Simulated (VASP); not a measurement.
**O on Cu(111): binding against coverage**

Aim: adsorption energy and work function of O on Cu(111) from low coverage to a full layer.

Main program and level: VASP 6.6.1; PBE; plane waves and PAW (Cu), in the first sound run; inputs show where later runs differ.

## Step 1: The starting structure

Symmetry: Fm-3m, No. 225, cubic system. Conventional cell: a = 3.610 Å, b = 3.610 Å, c = 3.610 Å, α = 90.00°, β = 90.00°, γ = 90.00°. Cu has 12 Cu at 2.55 Å nearest.

## Step 2: The bulk reference, job relaxation, k-mesh 18×18×18

The bulk crystal is relaxed first, so that the slabs are cut at this functional's lattice.

INCAR reads:

```
SYSTEM = Cu
PREC = Accurate
ENCUT = 570
EDIFF = 1E-06
NELM = 120
ISMEAR = 1
SIGMA = 0.15
LREAL = .FALSE.
ALGO = Normal
GGA = PE
NBANDS = 11
LASPH = .TRUE.
LORBIT = 11
LWAVE = .FALSE.
LCHARG = .FALSE.
KPAR = 8
IBRION = 2
NSW = 30
ISIF = 3
EDIFFG = -0.01
POTIM = 0.4
```

POSCAR reads:

```
Cu
1.0
    0.0000000000      1.8050000000      1.8050000000
    1.8050000000      0.0000000000      1.8050000000
    1.8050000000      1.8050000000      0.0000000000
Cu
1
Direct
    0.0000000000      0.0000000000      0.0000000000
```

KPOINTS reads:

```
Automatic mesh
0
Gamma
18 18 18
0 0 0
```

Potentials, in the order of the species: Cu (PBE family, release 64).

Started as:

```bash
$ mpirun -np 8 vasp_std
```

What it wrote:

```text
[banner, memory and clock lines left out]
running    8 mpi-ranks, on    1 nodes
 distrk:  each k-point on    1 cores,    8 groups
 distr:  one band on    1 cores,    1 groups

 POSCAR found type information on POSCAR Cu
 POSCAR found :  1 types and       1 ions
|                                                                             |
|           W    W    AA    RRRRR   N    N  II  N    N   GGGG   !!!           |
|           W    W   A  A   R    R  NN   N  II  NN   N  G    G  !!!           |
|           W    W  A    A  R    R  N N  N  II  N N  N  G       !!!           |
|           W WW W  AAAAAA  RRRRR   N  N N  II  N  N N  G  GGG   !            |
|           WW  WW  A    A  R   R   N   NN  II  N   NN  G    G                |
|           W    W  A    A  R    R  N    N  II  N    N   GGGG   !!!           |
|                                                                             |
|     For optimal performance we recommend to set                             |
|       NCORE = 2 up to number-of-cores-per-socket                            |
|     NCORE specifies how many cores store one orbital (NPAR=cpu/NCORE).      |
|     This setting can greatly improve the performance of VASP for DFT.       |
|     The default, NCORE=1 might be grossly inefficient on modern             |
|     multi-core architectures or massively parallel machines. Do your        |
|     Unfortunately you need to use the default for GW and RPA                |
|     calculations (for HF NCORE is supported but not extensively tested      |
|     yet).                                                                   |
|                                                                             |

 LDA part: xc-table for (Slater+PW92), standard interpolation
 POSCAR, INCAR and KPOINTS ok, starting setup
 FFT: planning ... GRIDC
 FFT: planning ... GRID_SOFT
 FFT: planning ... GRID
 WAVECAR not read
 entering main loop
       N       E                     dE             d eps       ncg     rms          rms(c)
DAV:   1     0.431256204823E+02    0.43126E+02   -0.58656E+03  4611   0.180E+03
DAV:   2    -0.345461055464E+01   -0.46580E+02   -0.43342E+02  4371   0.209E+02
DAV:   3    -0.462267532208E+01   -0.11681E+01   -0.11605E+01  4904   0.408E+01
DAV:   4    -0.463052345650E+01   -0.78481E-02   -0.78469E-02  4827   0.297E+00
DAV:   5    -0.463060253808E+01   -0.79082E-04   -0.79082E-04  4866   0.299E-01    0.767E+00
DAV:   6    -0.410345069017E+01    0.52715E+00   -0.15057E+01  4964   0.793E+01    0.389E+00
DAV:   7    -0.373854014428E+01    0.36491E+00   -0.23699E+00  4959   0.313E+01    0.572E-01
DAV:   8    -0.372781090967E+01    0.10729E-01   -0.50099E-03  4796   0.117E+00    0.313E-01
DAV:   9    -0.372610441186E+01    0.17065E-02   -0.11078E-02  5084   0.198E+00    0.337E-02
DAV:  10    -0.372610303861E+01    0.13732E-05   -0.63181E-05  6320   0.147E-01    0.668E-03
DAV:  11    -0.372610236626E+01    0.67235E-06   -0.37222E-07  3195   0.889E-03
   1 F= -.37261024E+01 E0= -.37261406E+01  d E =-.372610E+01
 curvature:   0.00 expect dE= 0.000E+00 dE for cont linesearch  0.000E+00
 trial: gam= 0.00000 g(F)=  0.309E-61 g(S)=  0.631E-02 ort = 0.000E+00 (trialstep = 0.100E+01)
 search vector abs. value=  0.631E-02
 bond charge predicted
       N       E                     dE             d eps       ncg     rms          rms(c)
DAV:   1    -0.389897788055E+01   -0.17287E+00   -0.29772E+00  5004   0.403E+01    0.334E+00
DAV:   2    -0.378189622405E+01    0.11708E+00   -0.22042E+00  4926   0.292E+01    0.131E+00
DAV:   3    -0.373349170054E+01    0.48405E-01   -0.36452E-01  4925   0.123E+01    0.526E-01
DAV:   4    -0.372849363960E+01    0.49981E-02   -0.12294E-02  6312   0.154E+00    0.741E-02
DAV:   5    -0.372841491832E+01    0.78721E-04   -0.53107E-04  4950   0.464E-01    0.170E-02
DAV:   6    -0.372841367036E+01    0.12480E-05   -0.97856E-06  5290   0.478E-02    0.229E-03
DAV:   7    -0.372841402022E+01   -0.34987E-06   -0.37302E-07  2471   0.110E-02
   2 F= -.37284140E+01 E0= -.37284783E+01  d E =-.231165E-02
 trial-energy change:   -0.002312  1 .order   -0.002430   -0.006308    0.001448
 step:   0.7986(harm=  0.8133)  dis= 0.00000  next Energy=    -3.728561 (dE=-0.246E-02)
 bond charge predicted
       N       E                     dE             d eps       ncg     rms          rms(c)
DAV:   1    -0.373570425315E+01   -0.72906E-02   -0.11974E-01  5007   0.779E+00    0.706E-01
DAV:   2    -0.373130469890E+01    0.43996E-02   -0.10531E-01  4917   0.638E+00    0.307E-01
DAV:   3    -0.372874359249E+01    0.25611E-02   -0.17618E-02  4905   0.268E+00    0.967E-02
DAV:   4    -0.372855938038E+01    0.18421E-03   -0.20402E-04  5239   0.143E-01    0.184E-03
DAV:   5    -0.372855907517E+01    0.30521E-06   -0.24424E-06  3712   0.252E-02
   3 F= -.37285591E+01 E0= -.37286183E+01  d E =-.245671E-02
 curvature:  -0.40 expect dE=-0.241E-08 dE for cont linesearch -0.241E-08
 trial: gam= 0.00000 g(F)=  0.948E-62 g(S)=  0.596E-08 ort =-0.613E-05 (trialstep = 0.960E+00)
 search vector abs. value=  0.606E-08
 reached required accuracy - stopping structural energy minimisation
```

The job ended after 10 s (8 MPI ranks of AMD EPYC 7R43, shared host; peak memory 0.91 GiB; 77 s of CPU time).

The logs omit lines about the potential files and the build; timing stands in the text.

OUTCAR, selected parts (step 2):

```text
ion  position               nearest neighbor table
   1  0.000  0.000  0.000-

  LATTYP: Found a face centered cubic cell.
 ALAT       =     3.6100000000

 Subroutine GETGRP returns: Found 48 space group operations
 (whereof 48 operations were pure point group operations)

The static configuration has the point symmetry O_h .

 Found    195 irreducible k-points:

   k-points           NKPTS =    195   k-points in BZ     NKDIM =    195   number of bands    NBANDS=     11

   dimension x,y,z NGX =    20 NGY =   20 NGZ =   20
   dimension x,y,z NGXF=    40 NGYF=   40 NGZF=   40

   ENCUT  =  570.0 eV  41.89 Ry    6.47 a.u.   4.97  4.97  4.97*2*pi/ulx,y,z

   NELECT =      11.0000    total number of electrons

 k-points in reciprocal lattice and weights: Automatic mesh
   0.00000000  0.00000000  0.00000000       0.000
   0.05555556  0.00000000  0.00000000       0.001
   0.11111111  0.00000000  0.00000000       0.001
   0.16666667  0.00000000  0.00000000       0.001
   0.22222222  0.00000000  0.00000000       0.001
   0.27777778  0.00000000  0.00000000       0.001
   0.33333333  0.00000000  0.00000000       0.001
   0.38888889  0.00000000  0.00000000       0.001
   0.44444444  0.00000000  0.00000000       0.001
[...]
-0.27777778  0.44444444  0.22222222       0.004
  -0.27777778  0.50000000  0.22222222       0.002

 average (electrostatic) potential at core
       1 -63.8667

 E-fermi :   7.3470

 k-point     1 :       0.0000    0.0000    0.0000
  band No.  band energies     occupation
    ...
      2       4.4043      2.00000
      3       4.4043      2.00000
      4       4.4043      2.00000
      5       5.2047      2.00000
      6       5.2047      2.00000
      7      29.8272      0.00000
      8      32.3379      0.00000
      9      32.3379      0.00000
     10      32.3379      0.00000
     11      34.8181      0.00000

 k-point     2 :       0.0556    0.0000    0.0000
  band No.  band energies     occupation
    ...
      2       4.3811      2.00000
      3       4.4252      2.00000
      4       4.4252      2.00000
      5       5.1965      2.00000
      6       5.1965      2.00000
      7      29.1570      0.00000
      8      31.0115      0.00000
      9      31.9737      0.00000
     10      31.9737      0.00000
     11      35.3422      0.00000

 k-point     3 :       0.1111    0.0000    0.0000
  band No.  band energies     occupation
    ...
      2       4.3179      2.00000
      3       4.4793      2.00000
      4       4.4793      2.00000
      5       5.1796      2.00000
      6       5.1796      2.00000
      7      26.7018      0.00000
      8      30.4740      0.00000
      9      31.3076      0.00000
     10      31.3076      0.00000
     11      36.4380      0.00000

  Total       -0.0002268     -0.0002268     -0.0002268     -0.0000000      0.0000000      0.0000000
  in kB       -0.0302378     -0.0302378     -0.0302378     -0.0000000      0.0000000      0.0000000
  external PRESSURE =      -0.0302378 kB  Pullay stress =       0.0000000 kB

  energy-cutoff  :      570.00
  volume of cell :       12.02
      direct lattice vectors                 reciprocal lattice vectors
    -0.000000000  1.817985315  1.817985315    -0.275029724  0.275029724  0.275029724
     1.817985315 -0.000000000  1.817985315     0.275029724 -0.275029724  0.275029724
     1.817985315  1.817985315  0.000000000     0.275029724  0.275029724 -0.275029724

 POSITION                                       TOTAL-FORCE (eV/Angst)
 -----------------------------------------------------------------------------------
      0.00000      0.00000      0.00000         0.000000     -0.000000     -0.000000
 -----------------------------------------------------------------------------------
    total drift:                               -0.000000     -0.000000     -0.000000

  FREE ENERGIE OF THE ION-ELECTRON SYSTEM (eV)
  ---------------------------------------------------
  free  energy   TOTEN  =        -3.7285590752 eV

  energy  without entropy=       -3.7287368641  energy(sigma->0) =       -3.72861834

 reached required accuracy - stopping structural energy minimisation

 total charge
# of ion       s       p       d       tot
------------------------------------------
    1        0.442   0.368   9.173   9.984

[... 3 further parts left out ...]
```

CONTCAR:

```
Cu
   1.00000000000000
    -0.0000000000000000    1.8179853150578378    1.8179853150578378
     1.8179853150578378   -0.0000000000000000    1.8179853150578378
     1.8179853150578378    1.8179853150578378    0.0000000000000000
  Cu
     1
Direct
     0.0000000000000000    0.0000000000000000    0.0000000000000000
```

This run has no spin polarisation. Its electron count is odd, so without a moment it is a metal by construction. The run keeps the 48 symmetry operations of its start, so it cannot find a distortion of lower symmetry.

The steps of the relaxation:

| step | energy less that of the first step (eV) | largest force (eV/Å) | pressure (GPa) | volume (Å³) |
| --- | --- | --- | --- | --- |
| 1 | 0.0000 | 0.0000 | 3.18 | 11.76 |
| 2 | -0.0023 | 0.0000 | -0.71 | 12.08 |
| 3 | -0.0025 | 0.0000 | 0.00 | 12.02 |

| conventional cell, symmetrised | before | after | change |
| --- | --- | --- | --- |
| a (Å) | 3.610 | 3.636 | +0.7 % |
| b (Å) | 3.610 | 3.636 | +0.7 % |
| c (Å) | 3.610 | 3.636 | +0.7 % |
| volume (Å³/atom) | 11.76 | 12.02 | +2.2 % |

Final coordinates:

```
Cu
1.0
     0.00000    1.81799    1.81799
     1.81799    0.00000    1.81799
     1.81799    1.81799    0.00000
Cu
1
Direct
  0.00000 0.00000 0.00000
```

This step gave:

- electronic cycles: 23
- electrons: 11
- free energy (TOTEN): -3.729 eV
- energy at zero smearing: -3.729 eV
- Fermi energy: 7.347 eV
- metallic: yes

The run ended after 3 ionic steps, 0.002 eV below its first step, once forces and stress met EDIFFG = -0.01.

Energy at zero smearing: -3.72862 eV.

## Step 3: The bulk reference, job self-consistent run, k-mesh 22×22×22

INCAR reads:

```
SYSTEM = Cu
PREC = Normal
ENCUT = 440
EDIFF = 1E-06
NELM = 120
ISMEAR = 1
SIGMA = 0.15
LREAL = .FALSE.
ALGO = Fast
GGA = PE
NBANDS = 11
LASPH = .TRUE.
LORBIT = 11
LWAVE = .FALSE.
LCHARG = .FALSE.
KPAR = 8
```

POSCAR reads:

```
Cu
1.0
    0.0000000000      1.8179853151      1.8179853151
    1.8179853151      0.0000000000      1.8179853151
    1.8179853151      1.8179853151      0.0000000000
Cu
1
Direct
    0.0000000000      0.0000000000      0.0000000000
```

KPOINTS reads:

```
Automatic mesh
0
Gamma
22 22 22
0 0 0
```

Started as:

```bash
$ mpirun -np 8 vasp_std
```

What it wrote:

```text
[banner, memory and clock lines left out]
running    8 mpi-ranks, on    1 nodes
[...]
[... a notice as in an earlier step ...]

 LDA part: xc-table for (Slater+PW92), standard interpolation
 POSCAR, INCAR and KPOINTS ok, starting setup
[...]
entering main loop
       N       E                     dE             d eps       ncg     rms          rms(c)
DAV:   1     0.381503560415E+02    0.38150E+02   -0.49739E+03  7858   0.147E+03
DAV:   2    -0.367711744179E+01   -0.41827E+02   -0.38827E+02  7333   0.190E+02
DAV:   3    -0.461620736888E+01   -0.93909E+00   -0.93113E+00  8301   0.358E+01
DAV:   4    -0.462225572306E+01   -0.60484E-02   -0.60475E-02  8033   0.249E+00
[...]
RMM:  11    -0.372830609691E+01   -0.93886E-05   -0.72979E-05  9603   0.115E-01    0.156E-02
RMM:  12    -0.372830649812E+01   -0.40122E-06   -0.18298E-05  9521   0.648E-02    0.414E-03
RMM:  13    -0.372830692054E+01   -0.42241E-06   -0.39243E-06  6963   0.212E-02
   1 F= -.37283069E+01 E0= -.37283665E+01  d E =0.178623E-03
```

Run time: 4.8 s. Hardware: 8 MPI ranks; peak memory 0.79 GiB.

From OUTCAR (step 3):

```text
  Total       -0.0524441     -0.0524441     -0.0524441      0.0000000      0.0000000      0.0000000
  in kB       -6.9920804     -6.9920804     -6.9920804      0.0000000      0.0000000      0.0000000
  external PRESSURE =      -6.9920804 kB  Pullay stress =       0.0000000 kB

 POSITION                                       TOTAL-FORCE (eV/Angst)
 -----------------------------------------------------------------------------------
      0.00000      0.00000      0.00000         0.000000      0.000000      0.000000
 -----------------------------------------------------------------------------------
    total drift:                               -0.000000     -0.000000      0.000000

  FREE ENERGIE OF THE ION-ELECTRON SYSTEM (eV)
  ---------------------------------------------------
  free  energy   TOTEN  =        -3.7283069205 eV

  energy  without entropy=       -3.7284855435  energy(sigma->0) =       -3.72836646

[... 3 further parts left out ...]
[key lines of the parts left out:]
E-fermi :   7.3580
```

Numbers from this step:

* electronic cycles: 13
* free energy (TOTEN): -3.728 eV
* energy at zero smearing: -3.728 eV
* Fermi energy: 7.358 eV

Energy at zero smearing: -3.72837 eV.

The run ends at a pressure of -0.70 GPa.

[end of part 1 of 9]

[Lines on the potential files, build, host, timing and source positions are cut from VASP's logs without a mark.]

[Logs are printed without paths, hosts, clocks, repeated set-up lines and the standing remarks that a program may print on its own settings, such as how far it seeks lower states.]

[Hosts, paths, dates, database ids (printed as entryN), source tags and the programs' standing remarks are cut or masked in the printed files.]

[Runs that stopped without an error message from VASP are left out.]

[In band tables of VASP the shares of atoms and orbitals are scaled to a sum of 1 inside the atoms' spheres.]
